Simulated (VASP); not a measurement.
Given:

```xyz
2
Lattice="4.0759 -2.2930 0.0000 4.0759 2.2930 0.0000 2.8603 0.0000 3.6284" Properties=species:S:1:pos:R:3 pbc="T T T"
Bi     2.5768     0.0000     0.8490
Bi     8.4823     0.0000     2.7793
```

The numbers are results of PBE GGA, VASP's PBE PAW potentials (set 64) (plane waves; VASP), not measurements. Numerical set-up: 520 eV cut-off, 9×9×9 Γ-centred mesh, first-order Methfessel-Paxton smearing of 0.10 eV, potentials Bi_d.

Problem. Estimate the energy per atom (σ→0), pressure, largest force.

Solution. 
The energy per atom (σ→0) is -3.840 eV/atom and the pressure comes out as 4.55 GPa. The largest force comes out as 0.660 eV/Å.

Only differences to runs with the same potentials and settings are physical.

The compound is Bi in the a7 structure. The cell was not relaxed at this level. The run is one of a series of settings (ENCUT = 520 against the base run), some of them coarse on purpose.
